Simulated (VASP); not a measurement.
# ZnGeAs2 (P3m1) in VASP: notebook

The runs below take ZnGeAs2 through single point, with PBE.

All numbers are computed with VASP 6.6.1; they aren't measurements. Logs are shortened: lines on timing, memory, paths and dates and some standing lists are left out, and cuts for length are marked.

**1. The cell of the first run**

The structure is trigonal, space group P3m1 (No. 156). The conventional cell has a = 4.006 Å, b = 4.006 Å, c = 6.571 Å, α = 90.00°, β = 90.00°, γ = 120.00°. Zn (site symmetry 3m) has 4 As at 2.39 to 2.56 Å within 3.2 Å. Within 3.2 Å of Ge (site symmetry 3m) lie 4 As at 2.39 to 2.53 Å. As (site symmetry 3m) has 3 Ge at 2.53 Å and 1 Zn at 2.56 Å within 3.3 Å. As (site symmetry 3m) has 3 Zn at 2.39 Å and 1 Ge at 2.39 Å within 3.2 Å.

**2. Single point, PBE**

INCAR

```
SYSTEM = ZnGeAs2
PREC     = Accurate       ! precision mode
ENCUT    = 500            ! plane-wave cutoff, eV
EDIFF    = 1E-6           ! SCF threshold, eV
ISMEAR   = 0              ! smearing method
SIGMA    = 0.5            ! smearing width, eV
LREAL    = .False.        ! projectors in reciprocal space
LASPH    = .True.         ! aspherical terms in the spheres
NELM     = 120            ! most SCF steps
ALGO     = Normal         ! electronic algorithm
ISIF     = 2              ! what is computed and relaxed
LWAVE    = .False.        ! write WAVECAR
LCHARG   = .False.        ! write CHGCAR
GGA      = PE             ! functional
NBANDS   = 26             ! bands
GGA_COMPAT= .False.
```

KPOINTS

```
Automatic mesh
0
Gamma
  6 6 4
  0 0 0
```

POSCAR

```
ZnGeAs2
1.0
    4.0061657785      0.0000000000      0.0000000000
   -2.0030828892      3.4694413359      0.0000000000
    0.0000000000      0.0000000000      6.5708322674
Zn Ge As
1 1 2
Direct
    0.3333333333      0.6666666667     -0.0236833992
    0.6666666667      0.3333333333      0.5223105324
    0.3333333333      0.6666666667      0.3652289779
    0.6666666667      0.3333333333      0.8861438889
```

Potentials or basis: VASP PAW PBE potentials, release 64 (Zn, Ge_d, As).

Command:

```console
$ cat potpaw_PBE.64/Zn/POTCAR potpaw_PBE.64/Ge_d/POTCAR potpaw_PBE.64/As/POTCAR > POTCAR
$ mpirun -np 1 vasp_std > vasp.out
```

OUTCAR:

```text
SYSTEM = ZnGeAs2
   PREC = Accurate
   ENCUT = 500
   EDIFF = 1E-6
   ISMEAR = 0
   LREAL = .False.
   LASPH = .True.
   NELM = 120
   ISIF = 2
   GGA = PE

 ion  position               nearest neighbor table
   1  0.333  0.667  0.976-   4 2.39   4 2.39   4 2.39   3 2.56
   2  0.667  0.333  0.522-   4 2.39   3 2.53   3 2.53   3 2.53
   3  0.333  0.667  0.365-   2 2.53   2 2.53   2 2.53   1 2.56
   4  0.667  0.333  0.886-   1 2.39   1 2.39   1 2.39   2 2.39

  LATTYP: Found a hexagonal cell.
 ALAT       =     4.0061657785
 C/A-ratio  =     1.6401798205

  Lattice vectors:

 A1 = (   4.0061657785,   0.0000000000,   0.0000000000)
 A2 = (  -2.0030828892,   3.4694413359,   0.0000000000)
 A3 = (   0.0000000000,   0.0000000000,   6.5708322674)

Analysis of symmetry for initial positions (statically):
=====================================================================
 Subroutine PRICEL returns:
 Original cell was already a primitive cell.

 Routine SETGRP: Setting up the symmetry group for a
 hexagonal supercell.

 Subroutine GETGRP returns: Found  6 space group operations
 (whereof  6 operations were pure point group operations)
 out of a pool of 24 trial point group operations.

The static configuration has the point symmetry C_3v.

Analysis of symmetry for dynamics (positions and initial velocities):
=====================================================================
 Subroutine PRICEL returns:
 Original cell was already a primitive cell.

 Routine SETGRP: Setting up the symmetry group for a
 hexagonal supercell.

 Subroutine GETGRP returns: Found  6 space group operations
 (whereof  6 operations were pure point group operations)
 out of a pool of 24 trial point group operations.

The dynamic configuration has the point symmetry C_3v.

 Subroutine INISYM returns: Found  6 space group operations
 (whereof  6 operations are pure point group operations),
 and found     1 'primitive' translations

----------------------------------------------------------------------------------------

                                     Primitive cell

  volume of cell :      91.3290

  direct lattice vectors                    reciprocal lattice vectors
     4.006165778  0.000000000  0.000000000     0.249615232  0.144115421  0.000000000
    -2.003082889  3.469441336  0.000000000     0.000000000  0.288230843  0.000000000
     0.000000000  0.000000000  6.570832267     0.000000000  0.000000000  0.152187723

  length of vectors
     4.006165778  4.006165778  6.570832267     0.288230843  0.288230843  0.152187723

  position of ions in fractional coordinates (direct lattice)
     0.333333333  0.666666667  0.976316601
     0.666666667  0.333333333  0.522310532
     0.333333333  0.666666667  0.365228978
     0.666666667  0.333333333  0.886143889

  ion indices of the primitive-cell ions
   primitive index   ion index
                 1           1
                 2           2
                 3           3
                 4           4

----------------------------------------------------------------------------------------

 KPOINTS: Automatic mesh

Automatic generation of k-mesh.
 Grid dimensions read from file:
 generate k-points for:    6    6    4

 Generating k-lattice:

  Cartesian coordinates                     Fractional coordinates (reciprocal lattice)
     0.041602539  0.024019237  0.000000000     0.166666667  0.000000000  0.000000000
     0.000000000  0.048038474  0.000000000     0.000000000  0.166666667  0.000000000
     0.000000000  0.000000000  0.038046931     0.000000000  0.000000000  0.250000000

  Length of vectors
     0.048038474  0.048038474  0.038046931

  Shift w.r.t. Gamma in fractional coordinates (k-lattice)
     0.000000000  0.000000000  0.000000000

 Subroutine IBZKPT returns following result:
 ===========================================

 Found     24 irreducible k-points:

 Following reciprocal coordinates:
            Coordinates               Weight
  0.000000  0.000000  0.000000      1.000000
  0.166667  0.000000  0.000000      6.000000
  0.333333  0.000000  0.000000      6.000000
  0.500000  0.000000  0.000000      3.000000
  0.166667  0.166667  0.000000      6.000000
  0.333333  0.166667  0.000000     12.000000
[... 16 lines left out ...]
  0.333333  0.166667  0.500000     12.000000
  0.333333  0.333333  0.500000      2.000000
   k-points           NKPTS =     24   k-points in BZ     NKDIM =     24   number of bands    NBANDS=     26
   number of dos      NEDOS =    301   number of ions     NIONS =      4
   total plane-waves  NPLWV =  43200
   dimension x,y,z NGX =    30 NGY =   30 NGZ =   48
   dimension x,y,z NGXF=    60 NGYF=   60 NGZF=   96
   ions per type =               1   1   2
   NGX,Y,Z   is equivalent  to a cutoff of  12.45, 12.45, 12.14 a.u.
   NGXF,Y,Z  is equivalent  to a cutoff of  24.90, 24.90, 24.29 a.u.
 SYSTEM =  ZnGeAs2
   PREC   = accura    normal or accurate (medium, high low for compatibility)
   ISTART =      0    job   : 0-new  1-cont  2-samecut
   ICHARG =      2    charge: 1-file 2-atom 10-const
   ISPIN  =      1    spin polarized calculation?
   LNONCOLLINEAR =      F non collinear calculations
   LSORBIT =      F    spin-orbit coupling
   LASPH  =      T    aspherical Exc in radial PAW
   ENCUT  =  500.0 eV  36.75 Ry    6.06 a.u.   7.30  7.30 11.98*2*pi/ulx,y,z
   NELM   =    120;   NELMIN=  2; NELMDL= -5     # of ELM steps
   EDIFF  = 0.1E-05   stopping-criterion for ELM
   LREAL  =      F    real-space projection
   EDIFFG = 0.1E-04   stopping-criterion for IOM
   NSW    =      0    number of steps for IOM
   IBRION =     -1    ionic relax: 0-MD 1-quasi-New 2-CG
   NFREE  =      0    steps in history (QN), initial steepest desc. (CG)
   ISIF   =      2    stress and relaxation
   ISYM   =      2    0-nonsym 1-usesym 2-fastsym
   POTIM  = 0.5000    time-step for ionic-motion
   TEBEG  =    0.0;   TEEND  =   0.0 temperature during run
   PSTRESS=    0.0 pullay stress
   NELECT =      36.0000    total number of electrons
   NUPDOWN=      -1.0000    fix difference up-down
   EMIN   =  10.00;   EMAX   =-10.00  energy-range for DOS
   EFERMI =   0.00;   METHOD = LEGACY
   ISMEAR =     0;   SIGMA  =   0.50  broadening in eV -4-tet -1-fermi 0-gaus
   EFERMI_NEDOS =   21; number of points for ismear=-14 and -15
   IALGO  =     38    algorithm
   IMIX   =      4    mixing-type and parameters
     AMIX     =   0.40;   BMIX     =  1.00
     AMIX_MAG =   1.60;   BMIX_MAG =  1.00
  volume/ion in A,a.u.               =      22.83       154.08
  Fermi-wavevector in a.u.,A,eV,Ry     =   1.200345  2.268323 19.603653  1.440828
  Thomas-Fermi vector in A             =   2.336183
   LORBIT       =      0    0 simple, 1 ext, 2 COOP (PROOUT), +10 PAW based schemes
   GGA     = PE    functional components
   LHFCALC =     F    Hartree Fock is set to
   AEXX    =    0.0000 exact exchange contribution
   IVDW    =     0    specifies the selected vdW correction
   LEPSILON=     F    determine dielectric tensor
   LRPA    =     F    only Hartree local field effects (RPA)
 non-spin polarized calculation
 Gauss-broadening in eV      SIGMA  =   0.50
  energy-cutoff  :      500.00
  volume of cell :       91.33
 maximum number of plane-waves:      2364
 NGX is ok and might be reduce to    30
   NGX = 15   NGY = 15   NGZ = 23

 number of electron      36.0000018 magnetization

 Free energy of the ion-electron system (eV)
  ---------------------------------------------------
  ext. energy  EPLUGINS =         0.00000000
  ---------------------------------------------------
  free energy    TOTEN  =       -15.34962110 eV

  energy without entropy =      -15.24016701  energy(sigma->0) =      -15.29489406

 E-fermi :   3.6047     XC(G=0):  -9.5065

 val. band max:        3.6007293779   @ k =   0.0000   0.3333   0.2500
 cond. band min:       3.7387126669   @ k =   0.0000   0.0000   0.2500
 fundamental gap:      0.1379832890
 Fermi energy:         3.6046849813

 k-point     1 :       0.0000    0.0000    0.0000
  band No.  band energies     occupation
      1     -21.6168      2.00000
      2     -21.6168      2.00000
      3     -21.5918      2.00000
      4     -21.5768      2.00000
      5     -21.5768      2.00000
      6      -9.7686      2.00000
[... 18 lines left out ...]
     25       9.6814      0.00000
     26      10.4631      0.00000

 k-point     2 :       0.1667    0.0000    0.0000
  band No.  band energies     occupation
      1     -21.6176      2.00000
      2     -21.6153      2.00000
      3     -21.5907      2.00000
      4     -21.5776      2.00000
      5     -21.5770      2.00000
      6      -9.5070      2.00000
[... 18 lines left out ...]
     25       9.8215      0.00000
     26      10.6194      0.00000

 k-point     3 :       0.3333    0.0000    0.0000
  band No.  band energies     occupation
      1     -21.6192      2.00000
      2     -21.6121      2.00000
      3     -21.5885      2.00000
      4     -21.5793      2.00000
      5     -21.5774      2.00000
      6      -8.8002      2.00000
[... 18 lines left out ...]
     25      10.7495      0.00000
     26      11.3335      0.00000

 k-point     4 :       0.5000    0.0000    0.0000
  band No.  band energies     occupation
      1     -21.6201      2.00000
      2     -21.6105      2.00000
      3     -21.5874      2.00000
      4     -21.5801      2.00000
      5     -21.5776      2.00000
      6      -8.1909      2.00000
[... 18 lines left out ...]
     25      11.3001      0.00000
     26      12.2519      0.00000
[... 496 lines left out ...]
      1     -21.6184      2.00000
      2     -21.6133      2.00000
      3     -21.5891      2.00000
      4     -21.5787      2.00000
      5     -21.5775      2.00000
      6      -8.8025      2.00000
[... 18 lines left out ...]
     25       9.2594      0.00000
     26      11.0064      0.00000

 k-point    23 :       0.3333    0.1667    0.5000
  band No.  band energies     occupation
      1     -21.6190      2.00000
      2     -21.6115      2.00000
      3     -21.5875      2.00000
      4     -21.5796      2.00000
      5     -21.5780      2.00000
      6      -8.0514      2.00000
[... 18 lines left out ...]
     25      10.2401      0.00000
     26      11.7047      0.00000

 k-point    24 :       0.3333    0.3333    0.5000
  band No.  band energies     occupation
      1     -21.6180      2.00000
      2     -21.6119      2.00000
      3     -21.5872      2.00000
      4     -21.5791      2.00000
      5     -21.5790      2.00000
      6      -7.5883      2.00000
[... 18 lines left out ...]
     25      10.7915      0.00000
     26      10.9332      0.00000

------------------------ aborting loop because EDIFF is reached ----------------------------------------

  FORCE on cell =-STRESS in cart. coord.  units (eV):
  Direction    XX          YY          ZZ          XY          YZ          ZX
  --------------------------------------------------------------------------------------
  -------------------------------------------------------------------------------------
  Total        1.4821451      1.4821451      1.6621165      0.0000000      0.0000000      0.0000000
  in kB       26.0011433     26.0011433     29.1583669      0.0000000      0.0000000      0.0000000
  external PRESSURE =      27.0535512 kB  Pullay stress =       0.0000000 kB

 VOLUME and BASIS-vectors are now :
 -----------------------------------------------------------------------------
  energy-cutoff  :      500.00
  volume of cell :       91.33
      direct lattice vectors                 reciprocal lattice vectors
     4.006165778  0.000000000  0.000000000     0.249615232  0.144115421  0.000000000
    -2.003082889  3.469441336  0.000000000     0.000000000  0.288230843  0.000000000
     0.000000000  0.000000000  6.570832267     0.000000000  0.000000000  0.152187723

 POSITION                                       TOTAL-FORCE (eV/Angst)
 -----------------------------------------------------------------------------------
     -0.00000      2.31296      6.41521        -0.000000     -0.000000      0.129887
      2.00308      1.15648      3.43201         0.000000      0.000000     -0.234327
     -0.00000      2.31296      2.39986         0.000000     -0.000000     -0.070123
      2.00308      1.15648      5.82270         0.000000     -0.000000      0.174564
 -----------------------------------------------------------------------------------
    total drift:                               -0.000000      0.000000     -0.001796

  FREE ENERGIE OF THE ION-ELECTRON SYSTEM (eV)
  ---------------------------------------------------
  free  energy   TOTEN  =       -15.3496211026 eV

  energy  without entropy=      -15.2401670131  energy(sigma->0) =      -15.29489406
```

Run time: 94 s. Hardware: 1 thread of Intel Xeon (Emerald Rapids), shared host; peak memory 0.22 GiB.

What came out:

```
Free energy            : -15.3496 eV
Pressure               : 2.7 GPa
Largest force          : 0.234 eV/Å
Band gap on the k mesh : zero (bands 18 and 19 overlap by 0.38 eV)
```

Forces on the atoms (eV/Å):
```
Zn   0.000  0.000  0.130
Ge   0.000  0.000 -0.234
As   0.000  0.000 -0.070
As   0.000  0.000  0.175
```

Stress tensor (GPa, compression positive):
```
2.60 0.00 0.00
0.00 2.60 0.00
0.00 0.00 2.92
```

Levels at points of the mesh, in eV from the Fermi level:
| k point | band 15 | band 16 | band 17 | band 18 | band 19 | band 20 | band 21 | band 22 |
| --- | --- | --- | --- | --- | --- | --- | --- | --- |
| (0.00, 0.00, 0.00) | -1.89 | -1.26 | -0.42 | 0.33 | 0.33 | 1.78 | 2.41 | 2.41 |
| (0.50, 0.00, 0.00) | -4.52 | -3.31 | -2.71 | -0.99 | 0.34 | 2.92 | 3.35 | 3.70 |
| (0.00, 0.00, 0.50) | -1.74 | -1.74 | -0.11 | -0.05 | -0.05 | 2.49 | 2.71 | 2.71 |
| (0.50, 0.00, 0.50) | -3.09 | -3.01 | -2.01 | -1.49 | 0.26 | 1.20 | 3.03 | 3.24 |

Caveat: so wide a smearing shifts energies and pressures; semilocal functionals underestimate gaps, and a narrow one can read as zero.

**3. Single point, PBE**

INCAR

```
PREC = Accurate
ENCUT = 500
EDIFF = 1E-6
ISMEAR = 1
SIGMA = 0.5
LREAL = F
LASPH = T
NELM = 120
ALGO = Normal
ISIF = 2
LWAVE = F
LCHARG = F
GGA = PE
NBANDS = 26
GGA_COMPAT = F
```

KPOINTS

```
Automatic mesh
0
Gamma
  6 6 4
```

POSCAR is that of step 2.

Potentials or basis: VASP PAW PBE potentials, release 64 (Zn, Ge_d, As).

Command:

```console
$ cat potpaw_PBE.64/Zn/POTCAR potpaw_PBE.64/Ge_d/POTCAR potpaw_PBE.64/As/POTCAR > POTCAR
$ mpirun -np 1 vasp_std > vasp.out
```

OUTCAR:

```text
PREC = Accurate
   ENCUT = 500
   EDIFF = 1E-6
   ISMEAR = 1
   LREAL = F
   LASPH = T
   NELM = 120
   ISIF = 2
   GGA = PE

 ion  position               nearest neighbor table
   1  0.333  0.667  0.976-   4 2.39   4 2.39   4 2.39   3 2.56
   2  0.667  0.333  0.522-   4 2.39   3 2.53   3 2.53   3 2.53
   3  0.333  0.667  0.365-   2 2.53   2 2.53   2 2.53   1 2.56
   4  0.667  0.333  0.886-   1 2.39   1 2.39   1 2.39   2 2.39

  LATTYP: Found a hexagonal cell.
 ALAT       =     4.0061657785
 C/A-ratio  =     1.6401798205

  Lattice vectors:

 A1 = (   4.0061657785,   0.0000000000,   0.0000000000)
 A2 = (  -2.0030828892,   3.4694413359,   0.0000000000)
 A3 = (   0.0000000000,   0.0000000000,   6.5708322674)

Analysis of symmetry for initial positions (statically):
=====================================================================
 Subroutine PRICEL returns:
 Original cell was already a primitive cell.

 Routine SETGRP: Setting up the symmetry group for a
 hexagonal supercell.

[... 166 lines left out ...]
  free energy    TOTEN  =       -15.29329406 eV

  energy without entropy =      -15.28731852  energy(sigma->0) =      -15.29130221

 E-fermi :   3.6310     XC(G=0):  -9.5041

 val. band max:        3.5978263582   @ k =   0.1667   0.0000   0.0000
 cond. band min:       3.7684885753   @ k =   0.5000   0.0000   0.2500
 fundamental gap:      0.1706622171
 Fermi energy:         3.6309726898

 k-point     1 :       0.0000    0.0000    0.0000
  band No.  band energies     occupation
      1     -21.6567      2.00000
      2     -21.6567      2.00000
      3     -21.6292      2.00000
      4     -21.6150      2.00000
      5     -21.6150      2.00000
      6      -9.7895      2.00000
[... 685 lines left out ...]
     25      10.7710     -0.00000
     26      10.9662     -0.00000

------------------------ aborting loop because EDIFF is reached ----------------------------------------

  FORCE on cell =-STRESS in cart. coord.  units (eV):
  Direction    XX          YY          ZZ          XY          YZ          ZX
  --------------------------------------------------------------------------------------
  -------------------------------------------------------------------------------------
  Total        1.4322302      1.4322302      1.6018332      0.0000000      0.0000000      0.0000000
  in kB       25.1254908     25.1254908     28.1008220      0.0000000      0.0000000      0.0000000
  external PRESSURE =      26.1172679 kB  Pullay stress =       0.0000000 kB

 VOLUME and BASIS-vectors are now :
 -----------------------------------------------------------------------------
  energy-cutoff  :      500.00
  volume of cell :       91.33
      direct lattice vectors                 reciprocal lattice vectors
     4.006165778  0.000000000  0.000000000     0.249615232  0.144115421  0.000000000
    -2.003082889  3.469441336  0.000000000     0.000000000  0.288230843  0.000000000
     0.000000000  0.000000000  6.570832267     0.000000000  0.000000000  0.152187723

 POSITION                                       TOTAL-FORCE (eV/Angst)
 -----------------------------------------------------------------------------------
     -0.00000      2.31296      6.41521         0.000000      0.000000      0.087814
      2.00308      1.15648      3.43201        -0.000000     -0.000000     -0.139153
     -0.00000      2.31296      2.39986        -0.000000      0.000000     -0.126962
      2.00308      1.15648      5.82270        -0.000000      0.000000      0.178301
 -----------------------------------------------------------------------------------
    total drift:                               -0.000000      0.000000     -0.001714

  FREE ENERGIE OF THE ION-ELECTRON SYSTEM (eV)
  ---------------------------------------------------
  free  energy   TOTEN  =       -15.2932940642 eV

  energy  without entropy=      -15.2873185150  energy(sigma->0) =      -15.29130221
```

Wall time 53 s (1 thread of Intel Xeon 8481C, shared host); peak memory 0.22 GiB.

What came out:

| Quantity | Value |
| --- | --- |
| Free energy | -15.2933 eV |
| Pressure | 2.6 GPa |
| Largest force | 0.178 eV/Å |
| Band gap on the k mesh | zero (bands 18 and 19 overlap by 0.39 eV) |

Forces on the atoms (eV/Å):
```
Zn   0.000  0.000  0.088
Ge   0.000  0.000 -0.139
As   0.000  0.000 -0.127
As   0.000  0.000  0.178
```

Caveat: semilocal functionals underestimate gaps, and a narrow one can read as zero.

The gap in the log of VASP goes by the Fermi energy; the results here count the filled bands.